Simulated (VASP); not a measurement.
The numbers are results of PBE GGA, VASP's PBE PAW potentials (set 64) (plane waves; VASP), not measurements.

Input for VASP

POSCAR:
```
AlGa35N36
9.7366360
  0.4999999890  -0.8660253723   0.0000000000
  0.4999999890   0.8660253723   0.0000000000
  0.0000000000   0.0000000000   1.0841818448
Ga N Al
35 36 1
direct
  0.2221906428   0.1111531064   0.2503610760
  0.1113023931   0.2225669857   0.0000021414
  0.2219867813   0.1107682400   0.7499315886
  0.1116246253   0.2229083461   0.4997312725
  0.2225437982   0.4447342315   0.2516582147
  0.1112762062   0.5553126521   0.9998985892
  0.2234353442   0.4448472559   0.7487667809
  0.1116821361   0.5549168439   0.4998291321
  0.2221823863   0.7776401880   0.2503785696
  0.1109927569   0.8887114667   0.0000667133
  0.2220784319   0.7775068217   0.7499917420
  0.1107728329   0.8884757947   0.4998365845
  0.5554669312   0.1110672574   0.2505019230
  0.4445803350   0.2225649180   0.0001309389
  0.5551787564   0.1106321614   0.7501021015
  0.4444229504   0.2228785764   0.4997005956
  0.5548569679   0.4446643986   0.2517815679
  0.4443191406   0.5554668856   0.0001643370
  0.5542837365   0.4446938001   0.7488152455
  0.5551981454   0.7769454267   0.2516911666
  0.4446377284   0.8886273039   0.0002409506
  0.5543870798   0.7756732633   0.7487926732
  0.4443145980   0.8873061958   0.4998786758
  0.8887574747   0.1109434826   0.2503932476
  0.7777686506   0.2222075829   0.0000061587
  0.8887717674   0.1107824720   0.7499340779
  0.7775736278   0.2219725125   0.5000165560
  0.8887419425   0.4445266390   0.2504241651
  0.7770891714   0.5552067772   0.0002753131
  0.8886937226   0.4443820625   0.7500603647
  0.7759518636   0.5547828296   0.4999083024
  0.8886761070   0.7777234771   0.2504099631
  0.7772196341   0.8885559101   0.9999524709
  0.8884261924   0.7773470562   0.7500727629
  0.7761373333   0.8874328054   0.4998565292
  0.2218943376   0.1106497953   0.4382466381
  0.1112293025   0.2226769229   0.1885388640
  0.2221851189   0.1110421989   0.9382544420
  0.1108982650   0.2218995020   0.6881219417
  0.2283781997   0.4473652201   0.4406822476
  0.1110718038   0.5552116553   0.1884373423
  0.2225656121   0.4445510358   0.9372670917
  0.1108451111   0.5552488051   0.6882854968
  0.2218904343   0.7773685395   0.4383063663
  0.1110366734   0.8888332387   0.1883117223
  0.2222665780   0.7776806915   0.9382578402
  0.1107148531   0.8884084581   0.6882411179
  0.5551177645   0.1105262741   0.4386064696
  0.4446989687   0.2227149419   0.1886602546
  0.5553527952   0.1109569512   0.9384074829
  0.4441884039   0.2217384292   0.6882611478
  0.5516472893   0.4471814189   0.4408356062
  0.4441618836   0.5554523179   0.1881027505
  0.5551422513   0.4445239218   0.9373783223
  0.4439927242   0.5550483976   0.6812979234
  0.5518188602   0.7705142095   0.4407123426
  0.4447460245   0.8886436545   0.1887037646
  0.5551499181   0.7771902857   0.9373521924
  0.4442601457   0.8884891595   0.6882595129
  0.8885420234   0.1105579463   0.4384746931
  0.7777321113   0.2222321740   0.1882981559
  0.8888864990   0.1109741709   0.9382577167
  0.7775682683   0.2219836980   0.6883058439
  0.8885655469   0.4443211598   0.4385292638
  0.7769508373   0.5552142064   0.1887624432
  0.8888009251   0.4445559539   0.9383610136
  0.7772862777   0.5551374165   0.6882782902
  0.8884979451   0.7773338873   0.4383207933
  0.7771704170   0.8886220889   0.1884806979
  0.8886197175   0.7775598598   0.9383524471
  0.7773624736   0.8885170089   0.6882895129
  0.4438714467   0.5549596774   0.4991517559
```

### INCAR
```
ISYM = 0
LMAXMIX = 4   # l cut-off of mixed one-centre charges
NUPDOWN = 1
NELMIN = 4
LWAVE = .True.
ALGO = Fast   # Davidson, then RMM-DIIS
LHYPERFINE = .True.
GGA = PE   # PBE
MAGMOM = 72*0.0139
LREAL = Auto   # projection in real space or not
NELM = 100
EDIFF = 1E-6   # SCF stop (eV)
SIGMA = 0.05   # width (eV)
SYSTEM = AlGa35N36
ISMEAR = 0   # Gaussian
ISPIN = 2   # spin-polarised
NELECT = 285.0
PREC = Normal
LORBIT = 11   # lm-projected
LCHARG = .False.
ENCUT = 400   # plane-wave cut-off (eV)
LASPH = .True.   # aspherical one-centre terms
```

KPOINTS:
```
Automatic mesh
0
Gamma
1 1 1
0 0 0
```

POTCAR, in this order: Ga N Al (PBE.64 set). Program: vasp_gam. Read from the step before: WAVECAR.

The resulting files:

**OSZICAR**
```
       N       E                     dE             d eps       ncg     rms          rms(c)
DAV:   1    -0.443798499636E+03   -0.44380E+03   -0.23776E-05   944   0.132E-02    0.588E-03
RMM:   2    -0.443798498168E+03    0.14675E-05   -0.61841E-06   663   0.473E-03    0.338E-03
RMM:   3    -0.443798497996E+03    0.17153E-06   -0.13168E-06   550   0.247E-03    0.108E-03
RMM:   4    -0.443798497987E+03    0.95060E-08   -0.37024E-07   515   0.119E-03
   1 F= -.44379850E+03 E0= -.44376207E+03  d E =-.728551E-01  mag=     1.0000
```

**OUTCAR**
```
------------------------ aborting loop because EDIFF is reached ----------------------------------------
  FORCE on cell =-STRESS in cart. coord.  units (eV):
  Direction    XX          YY          ZZ          XY          YZ          ZX
  --------------------------------------------------------------------------------------
  Total      -38.2335270    -37.7413437    -45.1760906     -0.0520471      0.0401450     -0.0109046
  in kB      -70.6798153    -69.7699482    -83.5140774     -0.0962161      0.0742135     -0.0201586
  external PRESSURE =     -74.6546137 kB  Pullay stress =       0.0000000 kB
  volume of cell :      866.68
      direct lattice vectors                 reciprocal lattice vectors
     4.868317893 -8.432173817  0.000000000     0.102704879 -0.059296690  0.000000000
     4.868317893  8.432173817  0.000000000     0.102704879  0.059296690  0.000000000
     0.000000000  0.000000000 10.556283981     0.000000000  0.000000000  0.094730305
 POSITION                                       TOTAL-FORCE (eV/Angst)
 -----------------------------------------------------------------------------------
      1.62282     -0.93629      2.64288        -0.004479      0.005419     -0.009546
      1.62538      0.93820      0.00002        -0.010019     -0.008560      0.003405
      1.61996     -0.93781      7.91649        -0.005599      0.000384      0.008277
      1.62861      0.93836      5.27531         0.011705      0.010688     -0.021131
      3.24852      1.87355      2.65658        -0.000033     -0.011112     -0.003542
      3.24517      3.74419     10.55521        -0.004052      0.004716      0.002771
      3.25341      1.86698      7.90419        -0.003755      0.004840     -0.004365
      3.24522      3.73743      5.27634         0.002372      0.000091      0.001518
      4.86745      4.68372      2.64307        -0.001976      0.000869     -0.003950
      4.86688      6.55786      0.00070        -0.001337      0.002791      0.004601
      4.86630      4.68347      7.91713        -0.003376      0.003743      0.006668
      4.86466      6.55773      5.27642         0.004477      0.008267      0.007726
      3.24490     -3.74726      2.64437        -0.005656     -0.004111     -0.003855
      3.24788     -1.87207      0.00138        -0.011932      0.000525      0.003180
      3.24138     -3.74849      7.91829         0.003405     -0.005115      0.004193
      3.24864     -1.86810      5.27498         0.006702      0.004084      0.011435
      4.86599     -0.92916      2.65788        -0.001741     -0.003845      0.003169
      4.86728      0.93722      0.00173        -0.009755      0.001065      0.002220
      4.86334     -0.92408      7.90471         0.002661     -0.000392     -0.003572
      6.48530      1.86981      2.65692        -0.007866      0.008731      0.000121
      6.49076      3.74380      0.00254        -0.002961      0.004006     -0.002775
      6.47516      1.86592      7.90447         0.000953     -0.002755      0.003237
      6.48275      3.73538      5.27686         0.012432      0.000020     -0.004390
      4.86686     -6.55866      2.64322         0.006290     -0.000788     -0.003796
      4.86820     -4.68459      0.00007        -0.004635     -0.002104      0.007166
      4.86615     -6.56014      7.91652        -0.006623      0.003016      0.009189
      4.86611     -4.68493      5.27832         0.002275      0.006786      0.008549
      6.49078     -3.74570      2.64355        -0.006018     -0.003862      0.001830
      6.48604     -1.87095      0.00291         0.007477     -0.000624     -0.004935
      6.48984     -3.74651      7.91785        -0.004427     -0.004009      0.005772
      6.47844     -1.86494      5.27717         0.011351      0.002924     -0.009310
      8.11256     -0.93557      2.64340         0.002442     -0.003888     -0.004703
      8.10952      0.93881     10.55578        -0.001719     -0.002276      0.001598
      8.10951     -0.93664      7.91798         0.003640     -0.003018      0.002843
      8.09879      0.93846      5.27663        -0.003004      0.000585      0.012156
      1.61893     -0.93803      4.62626         0.002783      0.004492     -0.004564
      1.62556      0.93975      1.99027        -0.001774      0.002765      0.004468
      1.62226     -0.93718      9.90448        -0.001705      0.001090      0.005085
      1.62017      0.93598      7.26401        -0.001517      0.001300      0.004439
      3.28973      1.84654      4.65197         0.008716     -0.006603      0.000596
      3.24368      3.74506      1.98920         0.003788     -0.004306      0.007602
      3.24774      1.87182      9.89406        -0.005446      0.003468     -0.002520
      3.24276      3.74729      7.26574        -0.001136     -0.000817     -0.005969
      4.86471      4.68389      4.62689         0.003079      0.003623     -0.010659
      4.86768      6.55852      1.98787        -0.005700     -0.001485      0.000396
      4.86806      4.68335      9.90452         0.001474      0.003534      0.008952
      4.86405      6.55765      7.26527         0.007700      0.005251     -0.000092
      3.24057     -3.74887      4.63005         0.000823     -0.001688     -0.011535
      3.24918     -1.87181      1.99155        -0.005217     -0.001669     -0.001505
      3.24381     -3.74722      9.90610         0.005385     -0.006256      0.000591
      3.24194     -1.87574      7.26548         0.003406      0.006552     -0.013280
      4.86262     -0.88087      4.65359         0.011375      0.005257     -0.009460
      4.86644      0.93842      1.98567        -0.002613     -0.003447      0.001889
      4.86669     -0.93275      9.89523        -0.000762     -0.004270     -0.007791
      4.86365      0.93644      7.19197         0.005924     -0.002945      0.005435
      6.43754      1.84408      4.65228        -0.005243      0.001379      0.002058
      6.49136      3.74302      1.99201        -0.006253     -0.002523      0.002250
      6.48626      1.87228      9.89496         0.004101     -0.001594     -0.008072
      6.48825      3.74582      7.26546        -0.001206      0.002684     -0.001401
      4.86394     -6.56010      4.62866         0.004159     -0.002840     -0.000563
      4.86814     -4.68407      1.98773        -0.003427     -0.000101     -0.000989
      4.86764     -6.55949      9.90451        -0.001161      0.006014      0.002486
      4.86614     -4.68479      7.26595         0.000376     -0.000591      0.008462
      6.48892     -3.74595      4.62924         0.005025     -0.003015     -0.004852
      6.48540     -1.86972      1.99263        -0.004922     -0.005611     -0.003903
      6.49121     -3.74595      9.90561        -0.006414     -0.003626      0.001773
      6.48666     -1.87320      7.26566         0.000350      0.000464      0.002054
      8.10980     -0.93735      4.62704         0.004417      0.000198     -0.006382
      8.10961      0.93978      1.98966        -0.006510     -0.000157      0.006447
      8.11149     -0.93648      9.90551        -0.000064     -0.005243      0.001607
      8.11003      0.93727      7.26578         0.003064     -0.005311     -0.003104
      4.86263      0.93672      5.26919         0.007906     -0.001065     -0.001706
 -----------------------------------------------------------------------------------
    total drift:                               -0.020118      0.001447     -0.511242
  FREE ENERGIE OF THE ION-ELECTRON SYSTEM (eV)
  ---------------------------------------------------
  free  energy   TOTEN  =      -443.7984979869 eV

  energy  without entropy=     -443.7256429337  energy(sigma->0) =     -443.76207046

 total charge

# of ion       s       p       d       tot
------------------------------------------
    1        0.981   1.327   0.346   2.654
    2        0.980   1.322   0.344   2.646
    3        0.981   1.327   0.346   2.654
    4        0.978   1.317   0.343   2.638
    5        0.979   1.319   0.343   2.641
    6        0.980   1.323   0.344   2.647
    7        0.979   1.319   0.343   2.642
    8        0.978   1.318   0.343   2.639
    9        0.981   1.326   0.345   2.653
   10        0.981   1.326   0.345   2.651
   11        0.981   1.328   0.346   2.655
   12        0.980   1.328   0.346   2.654
...
```
(Selected blocks of OUTCAR.)

File OUTCAR:
```
 val. band max:        2.5843734757   @ k =   0.0000   0.0000   0.0000

 cond. band min:       2.6118545909   @ k =   0.0000   0.0000   0.0000


 Fermi energy:         2.5782932600

 spin component 1

 k-point     1 :       0.0000    0.0000    0.0000
  band No.  band energies     occupation
      1     -12.8472      1.00000
      2     -11.9992      1.00000
      3     -11.9866      1.00000
      4     -11.6038      1.00000
      5     -11.5985      1.00000
      6     -11.5980      1.00000
      7     -11.5887      1.00000
      8     -11.5883      1.00000
      9     -11.5631      1.00000
     10     -10.9496      1.00000
     11     -10.9485      1.00000
     12     -10.9480      1.00000
     13     -10.9475      1.00000
     14     -10.9406      1.00000
     15     -10.9402      1.00000
     16     -10.9362      1.00000
     17     -10.9360      1.00000
     18     -10.9340      1.00000
     19     -10.9332      1.00000
     20     -10.9313      1.00000
     21     -10.9080      1.00000
     22     -10.7181      1.00000
     23     -10.2493      1.00000
     24     -10.2488      1.00000
     25     -10.2382      1.00000
     26     -10.2364      1.00000
     27     -10.2179      1.00000
     28     -10.2171      1.00000
     29     -10.2041      1.00000
     30     -10.2033      1.00000
     31     -10.1105      1.00000
     32     -10.1032      1.00000
     33     -10.1025      1.00000
     34     -10.1002      1.00000
     35     -10.0966      1.00000
     36     -10.0964      1.00000
     37      -3.9872      1.00000
     38      -3.2469      1.00000
     39      -3.2466      1.00000
     40      -3.2311      1.00000
     41      -3.2193      1.00000
     42      -3.0392      1.00000
     43      -3.0379      1.00000
     44      -3.0369      1.00000
     45      -3.0157      1.00000
     46      -3.0153      1.00000
     47      -2.9781      1.00000
     48      -2.7411      1.00000
     49      -2.7410      1.00000
...
```

At this cut-off the stress carries a Pulay error, which pulls relaxed volumes low. The cell is charged, with a uniform compensating background, so its total energy and pressure depend on the zero of the potential, and the large negative pressure isn't that of a strained neutral crystal.  The supercell is sampled at Γ alone, which is coarse: total energies, pressure and levels can be off, energies of defects by several tenths of an eV.

The cell is a supercell with a defect, built from GaN (wurtzite): Al_Ga, charge +3. Al has as many valence electrons as Ga, so this charge takes three electrons from the top of the valence band rather than from a level of the defect. The "val. band max" and "cond. band min" of the log both lie in that partly emptied band, and their distance isn't the band gap of GaN. The total moment was held at 1 μB, and other spin states weren't compared here.
